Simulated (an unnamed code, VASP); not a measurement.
# GeSe (honeycomb GeSe bilayer, like faces together): VASP beside the unnamed code, part 2 of 2

Aim: how closely do two programs agree when they are given the same cell, functional and k mesh? Of the first pair: The structure shown is the start of the unnamed-code relaxation below; VASP solves that cell, so the two are compared at the walk's first step.

VASP 6.6.1 and the unnamed code.

So far: Starting point; the unnamed code: relaxation, PBE with D3(BJ); VASP: single point, PBE with D3(BJ), start cell, pair 1.

### 3. VASP: single point, PBE with D3(BJ), start cell, pair 1 (continued)

Level of this step: PBE with D3(BJ); plane waves and PAW (Se, Ge_d) (VASP).

Numbers of over 12 decimals in the logs are rounded to 6 here.

Parts of OUTCAR (step 3):

```text
ion  position               nearest neighbor table
   1  0.667  0.333  0.431-   3 2.57   3 2.57   3 2.57
   2  0.000  0.000  0.569-   4 2.57   4 2.57   4 2.57
   3  0.333  0.667  0.465-   1 2.57   1 2.57   1 2.57
   4  0.667  0.333  0.535-   2 2.57   2 2.57   2 2.57

  LATTYP: Found a hexagonal cell.
 ALAT       =     3.6700000000
 C/A-ratio  =    11.6621253406

 Subroutine GETGRP returns: Found  6 space group operations
 (whereof  6 operations were pure point group operations)

The static configuration has the point symmetry C_3v.

 Found     19 irreducible k-points:

   k-points           NKPTS =     19   k-points in BZ     NKDIM =     19   number of bands    NBANDS=     26

   dimension x,y,z NGX =    24 NGY =   24 NGZ =  288
   dimension x,y,z NGXF=    48 NGYF=   48 NGZF=  576

   ENCUT  =  410.0 eV  30.13 Ry    5.49 a.u.   6.06  6.06 70.66*2*pi/ulx,y,z

   NELECT =      40.0000    total number of electrons

 k-points in reciprocal lattice and weights: Automatic mesh
   0.00000000  0.00000000  0.00000000       0.007
   0.08333333  0.00000000  0.00000000       0.042
   0.16666667  0.00000000  0.00000000       0.042
   0.25000000  0.00000000  0.00000000       0.042
   0.33333333  0.00000000  0.00000000       0.042
   0.41666667  0.00000000  0.00000000       0.042
   0.50000000  0.00000000  0.00000000       0.021
   0.08333333  0.08333333  0.00000000       0.042
   0.16666667  0.08333333  0.00000000       0.083
[...]
0.33333333  0.25000000  0.00000000       0.083
   0.33333333  0.33333333  0.00000000       0.014

 dipolmoment           0.000000      0.000000      0.008376 electrons x Angstroem

 average (electrostatic) potential at core
       1 -61.8003       2 -61.6636       3 -82.6313       4 -82.5051

 E-fermi :  -2.8734

 k-point     1 :       0.0000    0.0000    0.0000
  band No.  band energies     occupation
    ...
     16      -4.4118      2.00000
     17      -4.4118      2.00000
     18      -4.2815      2.00000
     19      -4.2815      2.00000
     20      -3.7053      2.00000
     21      -2.0047      0.00000
     22      -0.4744      0.00000
     23       0.1187      0.00000
     24       0.1187      0.00000
     25       0.4335      0.00000
    ...

 k-point     2 :       0.0833    0.0000    0.0000
  band No.  band energies     occupation
    ...
     16      -5.0932      2.00000
     17      -4.9562      2.00000
     18      -4.5457      2.00000
     19      -4.4134      2.00000
     20      -3.4504      1.99998
     21      -1.5087      0.00000
     22      -0.3372      0.00000
     23       0.0218      0.00000
     24       0.2053      0.00000
     25       0.2325      0.00000
    ...

 k-point     3 :       0.1667    0.0000    0.0000
  band No.  band energies     occupation
    ...
     16      -6.0118      2.00000
     17      -5.0540      2.00000
     18      -4.8691      2.00000
     19      -4.7320      2.00000
     20      -3.4364      1.99997
     21      -1.4258      0.00000
     22      -0.8660      0.00000
     23       0.3056      0.00000
     24       0.3531      0.00000
     25       0.7371      0.00000
    ...

 Edisp (eV)   -1.00341

  Total      -0.31332    -0.31332    -1.11636     0.00000     0.00000    -0.00000
  in kB      -1.00552    -1.00552    -3.58268     0.00000     0.00000    -0.00000
  external pressure =       -1.86 kB  Pullay stress =        0.00 kB

  energy-cutoff  :      410.00
  volume of cell :      499.24
      direct lattice vectors                 reciprocal lattice vectors
     3.670000000  0.000000000  0.000000000     0.272479564  0.157316161  0.000000000
    -1.835000000  3.178313000  0.000000000     0.000000000  0.314632322  0.000000000
     0.000000000  0.000000000 42.800000000     0.000000000  0.000000000  0.023364486

 POSITION                                       TOTAL-FORCE (eV/Angst)
 -----------------------------------------------------------------------------------
      1.83500      1.05944     18.45000        -0.000000     -0.000000      0.133530
      0.00000      0.00000     24.35000         0.000000     -0.000000     -0.183703
      0.00000      2.11888     19.90000         0.000000     -0.000000      0.045295
      1.83500      1.05944     22.90000         0.000000      0.000000      0.004878
 -----------------------------------------------------------------------------------
    total drift:                                0.000001     -0.000112      0.000064

  FREE ENERGIE OF THE ION-ELECTRON SYSTEM (eV)
  ---------------------------------------------------
  free  energy   TOTEN  =       -17.8482721002 eV

  energy  without entropy=      -17.8482652241  energy(sigma->0) =      -17.84826866

 vacuum level on the upper side and lower side of the slab         1.834         1.704

 total charge
# of ion       s       p       d       tot
------------------------------------------
    1        1.483   2.287   0.033   3.802
    2        1.482   2.290   0.032   3.804
    3        1.291   0.859  10.016  12.166
    4        1.290   0.861  10.017  12.168
--------------------------------------------------
tot          5.546   6.296  20.098  31.940

[... 3 further parts left out ...]
```

### 4. Comparison

Known differences besides the potentials themselves: the unnamed code cuts the interaction across the vacuum, VASP repeats the sheet with a dipole correction (LDIPOL); the data sets hold 60 valence electrons in the unnamed code (on its default PAW (the set named soft_2) files) and 40 in VASP; the cutoff is 420 eV in the unnamed code and 410 eV in VASP. Total energies have different zeros and are not compared.

Forces (eV/Å; atoms numbered as in POSCAR):

| atom | unnamed code x, y, z | VASP x, y, z |
| --- | --- | --- |
| Se1 | 0.000, 0.000, 0.162 | 0.000, 0.000, 0.134 |
| Se2 | 0.000, 0.000, -0.213 | 0.000, 0.000, -0.184 |
| Ge3 | 0.000, 0.000, 0.013 | 0.000, 0.000, 0.045 |
| Ge4 | 0.000, 0.000, 0.037 | 0.000, 0.000, 0.005 |

The forces differ by 18 meV/Å r.m.s., which is 26.4 % of the r.m.s. force of 0.067 eV/Å (both taken over all components). Where the cell holds vacuum, a pressure given here is an average over it and none of the material.

### 5. The unnamed code: relaxation, PBE with D3(BJ)

This run makes the geometry at which the two programs are then compared.

The structure compared here is the end of the unnamed-code relaxation.

This is the run of step 2 again, met here at its other cell.

### 6. VASP: single point, PBE with D3(BJ), relaxed cell, pair 2

The same cell, functional, mesh and smearing now go to VASP, with its own data sets.

INCAR reads:

```
SYSTEM = GeSe
PREC = Accurate
ENCUT = 410
EDIFF = 1E-06
NELM = 120
ISMEAR = -1
SIGMA = 0.05
LREAL = .FALSE.
ALGO = Normal
GGA = PE
IVDW = 12
NBANDS = 26
LORBIT = 11
LWAVE = .FALSE.
LCHARG = .FALSE.
ISIF = 2
LDIPOL = .TRUE.
IDIPOL = 3
DIPOL = 0.5 0.5 0.5
LVHAR = .TRUE.
LASPH = .TRUE.
GGA_COMPAT = .FALSE.
EFERMI = MIDGAP
NELMDL = -8
KPAR = 2
```

POSCAR reads:

```
GeSe
1.0
    3.7153145482      0.0000000000      0.0000000000
   -1.8576572741      3.2175567818      0.0000000000
    0.0000000000      0.0000000000     42.7999999979
Se Ge
2 2
Direct
    0.6666666667      0.3333333333      0.4367720794
    0.0000000000      0.0000000000      0.5630826674
    0.3333333333      0.6666666667      0.4700126104
    0.6666666667      0.3333333333      0.5301326429
```

KPOINTS reads:

```
Automatic mesh
0
Gamma
12 12 1
0 0 0
```

Potentials, in the order of the species: Se and Ge_d (PBE family, release 64).

Run with:

```bash
$ mpirun -np 2 vasp_std
```

Log:

```text
[... set-up lines as in an earlier step ...]
 entering main loop
       N       E                     dE             d eps       ncg     rms          rms(c)
DAV:   1     0.265431612622E+03    0.26543E+03   -0.16235E+04  1156   0.124E+03
DAV:   2     0.207605462316E+02   -0.24467E+03   -0.23913E+03  1374   0.257E+02
DAV:   3    -0.157680578606E+02   -0.36529E+02   -0.36200E+02  1434   0.119E+02
DAV:   4    -0.170135676266E+02   -0.12455E+01   -0.12430E+01  1192   0.276E+01
[...]
DAV:  23    -0.168839664795E+02   -0.30621E-05   -0.62202E-08   824   0.812E-04    0.128E-04
DAV:  24    -0.168839676980E+02   -0.12186E-05   -0.15568E-08   740   0.578E-04    0.564E-05
DAV:  25    -0.168839681751E+02   -0.47707E-06   -0.13015E-08   744   0.443E-04
   1 F= -.17908790E+02 E0= -.17908746E+02  d E =-.898279E-04
```

From OUTCAR (step 6):

```text
 Edisp (eV)   -1.02482

  Total      -0.06887    -0.06887    -0.06505     0.00000     0.00000    -0.00000
  in kB      -0.21566    -0.21566    -0.20370     0.00000     0.00000    -0.00000
  external pressure =       -0.21 kB  Pullay stress =        0.00 kB

 POSITION                                       TOTAL-FORCE (eV/Angst)
 -----------------------------------------------------------------------------------
      1.85766      1.07252     18.69384        -0.000000     -0.000000     -0.022814
      0.00000      0.00000     24.09994        -0.000000      0.000000      0.023615
     -0.00000      2.14504     20.11654        -0.000000     -0.000000      0.027491
      1.85766      1.07252     22.68968         0.000000     -0.000000     -0.028293
 -----------------------------------------------------------------------------------
    total drift:                                0.000001     -0.000000      0.000698

  FREE ENERGIE OF THE ION-ELECTRON SYSTEM (eV)
  ---------------------------------------------------
  free  energy   TOTEN  =       -17.9087904908 eV

  energy  without entropy=      -17.9087006630  energy(sigma->0) =      -17.90874558

[... 1 part as in an earlier step ...]

[... 2 further parts left out ...]
[key lines of the parts left out:]
E-fermi :  -2.8281
```

### 7. Comparison

What differs besides the data sets and the points named for the pairs above, as far as they apply: the data sets hold 60 valence electrons in the unnamed code (on its default PAW (the set named soft_2) files) and 40 in VASP. Total energies have different zeros and are not compared.

Both answers:

| quantity | unnamed code | VASP | difference |
| --- | --- | --- | --- |
| gap on the k mesh (eV) | 0.714 | 0.703 | +0.012 |

The largest component of a force difference here is 31 meV/Å. A gap on the mesh is an upper bound, since the band edges may lie between its points. Where the cell holds vacuum, a pressure given here is an average over it and none of the material.

### 8. Outcome

| Item | Value |
| --- | --- |
| r.m.s. force difference (single point, PBE with D3(BJ), start cell, pair 1) | 18 meV/Å |
| r.m.s. force difference (single point, PBE with D3(BJ), relaxed cell, pair 2) | 16 meV/Å |

In words: The r.m.s. force difference is 18 meV/Å (single point, PBE with D3(BJ), start cell, pair 1), beyond the 12 meV/Å picked in this series as the mark of a large difference. The data sets hold unlike numbers of valence electrons (60 in the unnamed code and 40 in VASP), so part of the differences may come from the potentials. What causes the difference of the single point, PBE with D3(BJ), start cell, pair 1 pair stays open here. What causes the difference of the single point, PBE with D3(BJ), relaxed cell, pair 2 pair stays open here. How closely two codes agree says nothing of how well the functional describes the real material.

[Lines on the potential files, build, host, timing and source positions are cut from VASP's logs without a mark.]

[Logs are printed without paths, hosts, clocks, repeated set-up lines and the standing remarks that a program may print on its own settings, such as how far it seeks lower states.]

[Hosts, paths, dates, database ids (printed as entryN), source tags and the programs' standing remarks are cut or masked in the printed files.]

[VASP runs that did not converge can be left out without a line of their own.]
